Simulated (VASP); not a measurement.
Consider the following.

```xyz
2
Lattice="3.8732 0.0000 0.0000 0.0000 3.8732 0.0000 0.0000 0.0000 3.8732" Properties=species:S:1:pos:R:3 pbc="T T T"
La     0.0000     0.0000     0.0000
Te     1.9366     1.9366     1.9366
```

Level of theory: PBEsol GGA, VASP's PBE PAW potentials (set 64) (plane waves; VASP). Numerical set-up: 400 eV cut-off, 11×11×11 Γ-centred mesh, tetrahedra with Blöchl corrections, potentials La Te.

Unless said otherwise, spin-orbit coupling is left out, though it shifts the bands of the heavy elements here.

Question: Tabulate the total density of states (states/eV per cell) against energy (eV; zero at the valence-band maximum or, without a gap, the Fermi level).

Answer: 
(E (eV), DOS (states/eV)): (-9.92, 0.00); (-9.56, 0.00); (-9.20, 0.00); (-8.93, 0.00); (-8.57, 0.00); (-8.21, 0.00); (-7.85, 0.00); (-7.49, 0.00); (-7.13, 0.00); (-6.87, 0.00); (-6.51, 0.00); (-6.15, 0.00); (-5.79, 0.00); (-5.43, 0.06); (-5.16, 0.29); (-4.80, 1.08); (-4.44, 2.58); (-4.08, 2.16); (-3.73, 1.41); (-3.37, 1.52); (-3.10, 1.34); (-2.74, 1.37); (-2.38, 1.42); (-2.02, 3.50); (-1.66, 0.74); (-1.30, 0.11); (-1.03, 0.09); (-0.67, 0.43); (-0.31, 1.35); (0.04, 2.22); (0.40, 1.20); (0.67, 0.88)The table stops here because the run held only 12 bands, so that empty states higher up are missing from it.
Within 2 eV below the Fermi level the largest weight inside VASP's projection spheres is La d, then Te p.

The structure was generated: LaTe was put into the CsCl type type (Pm-3m), which need not be its known phase. It was relaxed first, which changed the volume by -36 %. The electron count is odd and the run is not spin-polarised, which forces a metal.
